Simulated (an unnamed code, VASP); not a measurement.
# Cross-check of Ga2AsP between VASP and the unnamed code

Wanted: the spread between two codes on one cell, functional and k mesh. Of the first pair: The structure shown is the start of the unnamed-code relaxation below; VASP solves that cell, so the two are compared at the walk's first step.

Calculated with the unnamed code; plane waves, with VASP 6.6.1 beside it; LDA.

## (1) Set-up

The cell holds 16 atoms: 8 Ga, 4 As and 4 P. Its edges and angles: a = 3.998 Å, b = 3.998 Å, c = 21.761 Å, α = 90.0°, β = 90.0°, γ = 90.0°. It derives from GaAs and GaP. As first built, before any earlier steps moved the atoms or strained the cell (in the runner's words): kind superlattice; a GaAs; b GaP; planes_each 8; in_plane_lattice_ang 5.6537; series ['offset GaAs GaP', 5.6537, 'in-plane lattice (Å)']. The structure's axis is c.

## (2) the unnamed code: relaxation, LDA

The unnamed code runs on its PAW soft_1 files.

The two programs are compared at the cell with which this relaxation starts, whose forces are those of its first step.

Contents of input.yaml:

```yaml
crystal:
  lattice:
    - [3.9977696088, 0.0, 0.0]
    - [0.0, 3.9977696088, 0.0]
    - [0.0, 0.0, 21.76136]
  atoms:
    - { symbol: Ga, position: [0.0, 0.0, 0.0] }
    - { symbol: As, position: [0.5, 0.0, 0.0649511336] }
    - { symbol: Ga, position: [0.5, 0.5, 0.1299022671] }
    - { symbol: As, position: [0.0, 0.5, 0.1948534007] }
    - { symbol: Ga, position: [0.0, 0.0, 0.2598045343] }
    - { symbol: As, position: [0.5, 0.0, 0.3247556678] }
    - { symbol: Ga, position: [0.5, 0.5, 0.3897068014] }
    - { symbol: As, position: [0.0, 0.5, 0.454657935] }
    - { symbol: Ga, position: [0.0, 0.0, 0.5196090686] }
    - { symbol: P, position: [0.5, 0.0, 0.579657935] }
    - { symbol: Ga, position: [0.5, 0.5, 0.6397068014] }
    - { symbol: P, position: [0.0, 0.5, 0.6997556678] }
    - { symbol: Ga, position: [0.0, 0.0, 0.7598045343] }
    - { symbol: P, position: [0.5, 0.0, 0.8198534007] }
    - { symbol: Ga, position: [0.5, 0.5, 0.8799022671] }
    - { symbol: P, position: [0.0, 0.5, 0.9399511336] }
kpoints:
  mp_grid: { grid: [6, 6, 2] }
scf:
  occupations: { method: fermi_dirac, width: 0.02 }
  n_extra_bands: 16
hamiltonian:
  xc: lda
  pseudopotentials: { kind: paw, paw: { folder: soft_1 }, xc_functional: pbe }
output:
  forces: true
relax:
  f_tol: 0.03
  max_steps: 40
  cell: { fix: [a, b, angles] }
```

The run is started by

```console
> dft run input.yaml --threads 4 --pin off --max-ram 11264MiB --backend cpu --events-out ev --progress --plain --runs-dir out
```

Numbers of over 12 decimals in the logs are rounded to 6 here.

The program printed:

```text
scf.n_extra_bands = 16 over 92 filled bands (N_el = 184.0): the run solves 108 bands
Engine: dft, aarch64-unknown-linux-gnu
Pseudopotentials: kind: paw
Pseudopotential: Ga, paw, valence charge 13, recommended cutoff 420 eV (normal), soft_1/Ga.paw
Pseudopotential: As, paw, valence charge 15, recommended cutoff 420 eV (normal), soft_1/As.paw
Pseudopotential: P, paw, valence charge 5, recommended cutoff 420 eV (normal), soft_1/P.paw
Functional definition: SPW92
  exchange = slater_x
  correlation = pw_c
Crystal: 16 atoms, lattice volume = 347.794 Å³
Basis set: ecut = 420 eV, 6825 PW (Γ)
Bands: 108, of which v1, the nominal top of the filled ones, is band 92 counted from 1 (91 counted from 0)
Symmetry: 8 space group operations
Space group: P-4m2 (ITA 115), of the structure as read, at distance tolerance 7.0e-5 Å
k-points: 20 of 72
Non-local potential: Ga, projectors of the file, l = 0: 2, l = 1: 2, l = 2: 3, l = 3: 1
Non-local potential: As, projectors of the file, l = 0: 2, l = 1: 2, l = 2: 3, l = 3: 1
Non-local potential: P, projectors of the file, l = 0: 2, l = 1: 2, l = 2: 1
PAW form: soft (Blöchl's): semilocal exchange-correlation on the pseudo side does not see the compensation charge
PAW frozen core: Ga, regenerated for the run's functional, and the local potential with it (the file was generated under x = pbe(κ = 0.804, μ = 0.219515), c = pbe(β = 0.066725))
PAW frozen core: As, regenerated for the run's functional, and the local potential with it (the file was generated under x = pbe(κ = 0.804, μ = 0.219515), c = pbe(β = 0.066725))
PAW frozen core: P, regenerated for the run's functional, and the local potential with it (the file was generated under x = pbe(κ = 0.804, μ = 0.219515), c = pbe(β = 0.066725))
PAW one-centre angular grid: Ga, 590 points (default); XC on 64 Gauss nodes
PAW one-centre angular grid: As, 590 points (default); XC on 64 Gauss nodes
PAW one-centre angular grid: P, 110 points (default); XC on 64 Gauss nodes
Initial density: superposition of atomic densities (chi_scale 0.1, normalization cell, long waves 26 % of neutral atoms (reshape's long-wave potential 1.26 eV rms, cloud 2.41 Å wide))
Initial wavefunctions: pseudopotential atomic-orbital guess
Functional: x = slater, c = lda
SCF iter   1: F=—  HF=-51662.104573 eV  |F-HF|=—  |Δ(HF+E_count)|=         —  Δρ=4.22e-2  dr2=2.07e1  ethr=3.10e-3  ⟨swp⟩=7.1  Hψ=8428  notcnv=0  defer=5
preconditioner: auto → Kerker (q_TF=auto, 2.454 Å⁻¹)  [metal: Δε(μ)=0.036 eV  Ē_g=13.734 eV  σ=0.020 eV  W_gap=0.37  n_scr=96 (ndim 8)  ℏωp=23.9 eV  f_vac=0.000  D(μ)=2.88/eV (n_scr^D=8)]
SCF iter   2: F=—  HF=-51661.100047 eV  |F-HF|=—  |Δ(HF+E_count)|=    1.00e0  Δρ=2.57e-2  dr2=1.11e1  ethr=3.10e-3  ⟨swp⟩=2.0  Hψ=2623  notcnv=0  defer=186
SCF iter   3: F=—  HF=-51660.228655 eV  |F-HF|=—  |Δ(HF+E_count)|=   8.71e-1  Δρ=5.76e-3  dr2=3.70e0  ethr=3.10e-3  ⟨swp⟩=2.1  Hψ=2296  notcnv=0  defer=186
SCF iter   4: F=—  HF=-51660.122373 eV  |F-HF|=—  |Δ(HF+E_count)|=   1.06e-1  Δρ=5.37e-3  dr2=2.01e0  ethr=2.01e-3  ⟨swp⟩=1.9  Hψ=2537  notcnv=0  defer=167
SCF iter   5: F=—  HF=-51660.079081 eV  |F-HF|=—  |Δ(HF+E_count)|=   4.33e-2  Δρ=4.02e-3  dr2=1.05e0  ethr=1.09e-3  ⟨swp⟩=2.2  Hψ=2123  notcnv=0  defer=167
SCF iter   6: F=—  HF=-51659.970487 eV  |F-HF|=—  |Δ(HF+E_count)|=   1.09e-1  Δρ=2.43e-3  dr2=4.74e-1  ethr=5.71e-4  ⟨swp⟩=2.4  Hψ=3473  notcnv=0  defer=164
SCF iter   7: F=—  HF=-51659.938359 eV  |F-HF|=—  |Δ(HF+E_count)|=   3.21e-2  Δρ=1.98e-3  dr2=2.38e-1  ethr=2.57e-4  ⟨swp⟩=2.1  Hψ=2148  notcnv=0  defer=165
SCF iter   8: F=—  HF=-51659.914993 eV  |F-HF|=—  |Δ(HF+E_count)|=   2.34e-2  Δρ=1.26e-3  dr2=2.04e-2  ethr=1.29e-4  ⟨swp⟩=4.0  Hψ=2677  notcnv=0  defer=165
SCF iter   9: F=—  HF=-51659.913891 eV  |F-HF|=—  |Δ(HF+E_count)|=   1.10e-3  Δρ=4.75e-4  dr2=1.29e-3  ethr=1.11e-5  ⟨swp⟩=2.4  Hψ=4126  notcnv=0  defer=167
SCF iter  10: F=—  HF=-51659.913447 eV  |F-HF|=—  |Δ(HF+E_count)|=   4.45e-4  Δρ=2.42e-4  dr2=1.45e-3  ethr=7.01e-7  ⟨swp⟩=2.0  Hψ=3856  notcnv=0  defer=167
SCF iter  11: F=—  HF=-51659.913366 eV  |F-HF|=—  |Δ(HF+E_count)|=   8.06e-5  Δρ=7.67e-5  dr2=1.57e-4  ethr=7.01e-7  ⟨swp⟩=2.0  Hψ=2127  notcnv=0  defer=167
SCF iter  12: F=—  HF=-51659.913363 eV  |F-HF|=—  |Δ(HF+E_count)|=   2.58e-6  Δρ=2.90e-5  dr2=2.72e-5  ethr=8.51e-8  ⟨swp⟩=2.0  Hψ=2238  notcnv=0  defer=167
SCF iter  13: F=—  HF=-51659.913434 eV  |F-HF|=—  |Δ(HF+E_count)|=   7.01e-5  Δρ=2.14e-5  dr2=8.25e-6  ethr=1.48e-8  ⟨swp⟩=2.0  Hψ=3296  notcnv=0  defer=167
SCF iter  14: F=—  HF=-51659.913433 eV  |F-HF|=—  |Δ(HF+E_count)|=   9.02e-7  Δρ=1.58e-5  dr2=3.58e-6  ethr=4.49e-9  ⟨swp⟩=2.0  Hψ=3765  notcnv=0  defer=167
SCF iter  15: F=—  HF=-51659.913432 eV  |F-HF|=—  |Δ(HF+E_count)|=   1.09e-6  Δρ=7.09e-6  dr2=6.05e-7  ethr=1.94e-9  ⟨swp⟩=2.0  Hψ=3361  notcnv=0  defer=167
SCF iter  16: F=—  HF=-51659.913431 eV  |F-HF|=—  |Δ(HF+E_count)|=   5.47e-8  Δρ=3.78e-6  dr2=1.78e-7  ethr=3.29e-10  ⟨swp⟩=2.0  Hψ=3818  notcnv=0  defer=167
SCF iter  17: F=-51659.913431 eV  HF=-51659.913431 eV  |F-HF|=4.35e-8  |Δ(HF+E_count)|=   9.41e-9  Δρ=2.18e-6  dr2=6.78e-8  ethr=5.43e-11  ⟨swp⟩=4.5  Hψ=7672  notcnv=0
SCF 1 converged in 17 iterations: F = -51659.913431 eV  dr2 = 6.78e-8
  greatest PAW one-centre occupation: 0.999 electrons in one spin orbital (limit 2), on the As atom at site 3 (counted from 0), in its partial waves of l = 2
relax step   1: F+E_penalty+E_count = -51659.91343142 eV  Δ(F+E_penalty+E_count) = +0.000e0 eV  max|allowed force component| = 5.597e-2 eV/Å  Δτ_max = 0.0000 Å  P = -3.434 GPa  Ω = 347.794 Å³  fix = [a, b, alpha, beta, gamma]  reactions: a -4.210, b -4.210 GPa  (17 SCF iters, dr2 threshold 1.00e-7 eV, accepted)
[...]
relax step   2: F+E_penalty+E_count = -51659.95049000 eV  Δ(F+E_penalty+E_count) = -3.706e-2 eV  max|allowed force component| = 2.765e-2 eV/Å  Δτ_max = 0.0181 Å  P = -2.272 GPa  Ω = 341.811 Å³  energy of the carried Pulay correction = +8.462e-4 eV  fix = [a, b, alpha, beta, gamma]  reactions: a -3.396, b -3.396 GPa  (6 SCF iters, dr2 threshold 1.60e-6 eV, accepted)
[...]
relax step   3: F+E_penalty+E_count = -51659.94968435 eV  Δ(F+E_penalty+E_count) = +8.056e-4 eV  max|allowed force component| = 2.779e-2 eV/Å  Δτ_max = 0.0000 Å  P = -2.273 GPa  Ω = 341.811 Å³  fix = [a, b, alpha, beta, gamma]  reactions: a -3.397, b -3.397 GPa  stress off target by 2.48e-2 GPa on what of the cell is left free  SCF on the basis re-selected at this cell (its energy is not comparable with the rows above)  (7 SCF iters)
basis re-selected at this cell: Δ(F+E_penalty+E_count) = +8.056e-4 eV, ΔP = -0.001 GPa vs the last step (what re-selecting the basis moved, of the pressure what is left beyond the Pulay correction that the steps carried, after the strain that the cell walked since its last selection, with what the two solves' SCF thresholds leave and, on support functions, any second-order correction that the steps lacked; it is no measure of the basis error at this ecutwfc). The dense FFT grid was sized anew with the basis: this SCF ran on 27×27×144 points, the steps before it on 27×27×150, so part of this shift can come from that change (see relax.cell in the input reference). [rest of the remark cut]
SCF converged after 7 iterations
Free energy (F): -51659.949684 eV
Harris-Foulkes:  -51659.949684 eV  (|F-HF|=7.28e-11)
Internal energy: -51659.949684 eV  (E = F + TS)
E sigma→0 (E₀):  -51659.949684 eV
Fermi energy:    7.792246 eV
--- Per-component energies (eV) ---
  E_band       = -1584.368019
  E_kinetic    = 1566.204998
  E_local      = -27301.794615  (includes V_loc(G=0)·N_el)
  E_nonlocal   = -2154.786740
  E_hartree    = 15543.019315
  E_xc         = -1075.358057
  E_vxc        = -994.038444  (∫ρ·V_xc dr)
  E_paw        = -25170.057271  (= ΣΔE_a)
  E_vpaw       = -3785.988573  (= ΣTr[D̂ρ^β])
  E_aug_tail   = -0.001844  (compensation charges beyond the density's cutoff)
  E_ewald      = -13089.773644
  E_core_change = 22.598174  (= ΣΔE_core)
  E_smearing   = -0.000000  (= −TS)
  E_closure    = -0.000000  (closes the sum)
  Σ components = -51659.949684   (vs F -51659.949684, Δ=0.00e0)
--- Forces (eV/Å), atoms counted from 1 ---
  atom   1  Ga     0.00000000     0.00000000    -0.02779212
  atom   2  As     0.00000000     0.00000000    -0.00355314
  atom   3  Ga     0.00000000     0.00000000     0.00241043
  atom   4  As     0.00000000     0.00000000     0.00269810
  atom   5  Ga     0.00000000     0.00000000     0.00000000
  atom   6  As     0.00000000     0.00000000    -0.00269810
  atom   7  Ga     0.00000000     0.00000000    -0.00241043
  atom   8  As    -0.00000000     0.00000000     0.00355314
  atom   9  Ga     0.00000000     0.00000000     0.02779212
  atom  10  P      0.00000000     0.00000000     0.00307567
  atom  11  Ga    -0.00000000     0.00000000     0.00061481
  atom  12  P      0.00000000     0.00000000    -0.00236720
  atom  13  Ga     0.00000000     0.00000000     0.00000000
  atom  14  P      0.00000000     0.00000000     0.00236720
  atom  15  Ga     0.00000000     0.00000000    -0.00061481
  atom  16  P      0.00000000     0.00000000    -0.00307567
  max |Σ_I F_I| component: 6.94e-18 eV/Å
--- Stress (GPa, compression-positive) ---
       -3.396703       0.000000       0.000000
        0.000000      -3.396703       0.000000
        0.000000       0.000000      -0.024844
  P = ⅓ Tr σ = -2.2727 GPa (-22.727 kbar)
--- Relaxed structure (2 steps of the walk, 2 accepted, 1 SCFs on fresh bases) ---
  F+E_penalty+E_count = -51659.94968435 eV   max|allowed force component| = 2.779e-2 eV/Å   (the final SCF, on the basis selected at the relaxed cell)
  cell:  # Å, volume = 341.8107 Å³
    - [3.9977696088, 0.0, 0.0]
    - [0.0, 3.9977696088, 0.0]
    - [0.0, 0.0, 21.387013]
  atoms:
    - { symbol: Ga, position: [0, 0.0, 0.000831971] }
    - { symbol: As, position: [0.5, 0.0, 0.065551] }
    - { symbol: Ga, position: [0.5, 0.5, 0.130211] }
    - { symbol: As, position: [0, 0.5, 0.195003] }
    - { symbol: Ga, position: [0, 0.0, 0.259804534275] }
    - { symbol: As, position: [0.5, 0.0, 0.324606] }
    - { symbol: Ga, position: [0.5, 0.5, 0.389398] }
    - { symbol: As, position: [0, 0.5, 0.454058] }
    - { symbol: Ga, position: [0, 0.0, 0.518777] }
    - { symbol: P, position: [0.5, 0.0, 0.579074] }
    - { symbol: Ga, position: [0.5, 0.5, 0.639389] }
    - { symbol: P, position: [0, 0.5, 0.699596] }
    - { symbol: Ga, position: [0, 0.0, 0.759805] }
    - { symbol: P, position: [0.5, 0.0, 0.820013] }
    - { symbol: Ga, position: [0.5, 0.5, 0.880220] }
    - { symbol: P, position: [0, 0.5, 0.940535] }
```

Run time: 56 s. Hardware: 4 threads of Arm Neoverse V2, shared host; peak memory 1.3 GiB.

In the SCF lines HF is the Harris–Foulkes energy and dr2 the Hartree energy of the density residual, in eV; the loop may stop once dr2 is under the threshold and the program's other checks hold. Hψ counts applications of the Hamiltonian.

(Part 1 of 2 ends here.)

[Lines on the potential files, build, host, timing and source positions are cut from VASP's logs without a mark.]

[Logs are printed without paths, hosts, clocks, repeated set-up lines and the standing remarks that a program may print on its own settings, such as how far it seeks lower states.]

[Hosts, paths, dates, database ids (printed as entryN), source tags and the programs' standing remarks are cut or masked in the printed files.]

[VASP runs that did not converge can be left out without a line of their own.]
